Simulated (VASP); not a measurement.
The input files of a VASP run:

File KPOINTS:
```
Automatic mesh
0
Gamma
10 10 10
0 0 0
```

**INCAR**
```
ALGO = Normal
EDIFF = 1E-7
ENCUT = 520
GGA = 91
ISIF = 2
ISMEAR = 1
LASPH = .True.
LCHARG = .False.
LMAXMIX = 6
LREAL = .False.
LWAVE = .False.
NELM = 100
PREC = Accurate
SIGMA = 0.1
SYSTEM = HgSe
```

POSCAR:
```
HgSe
1
    0.0000000000     3.1357500451     3.1357500451
    3.1357500451     0.0000000000     3.1357500451
    3.1357500451     3.1357500451     0.0000000000
Hg Se
1 1
Direct
  0.0000000000   0.0000000000   0.0000000000
  0.2500000000   0.2500000000   0.2500000000
```

POTCAR, in this order: Hg Se (PBE.64 set). Program: vasp_std.

### Question
Write an equivalent input for Quantum ESPRESSO's pw.x.

### Answer
One equivalent input (not run):
```
&CONTROL
  calculation = 'scf'
  pseudo_dir = './pseudo'
  outdir = './out'
  tprnfor = .true.
  tstress = .true.
/
&SYSTEM
  ibrav = 0
  nat = 2
  ntyp = 2
  ecutwfc = 86
  occupations = 'smearing'
  smearing = 'methfessel-paxton'
  degauss = 0.00735
  input_dft = 'pw91'
/
&ELECTRONS
  conv_thr = 7.3e-09
  electron_maxstep = 100
/
ATOMIC_SPECIES
  Hg 200.592 Hg.upf
  Se 78.971 Se.upf
CELL_PARAMETERS angstrom
     0.0000000    3.1357500    3.1357500
     3.1357500    0.0000000    3.1357500
     3.1357500    3.1357500    0.0000000
ATOMIC_POSITIONS crystal
  Hg   0.0000000  0.0000000  0.0000000
  Se   0.2500000  0.2500000  0.2500000
K_POINTS automatic
  10 10 10 0 0 0
```
The two are equivalent in intent, not identical: the potentials are each code's own (VASP's PAW set, PseudoDojo norm-conserving files in pw.x), so ENCUT and ecutwfc are chosen apart and not converted; conv_thr bounds pw.x's estimated SCF error, while EDIFF bounds the energy change between steps.

The compound is HgSe in the zinc blende structure. It was relaxed first, which changed the volume by +10 %.
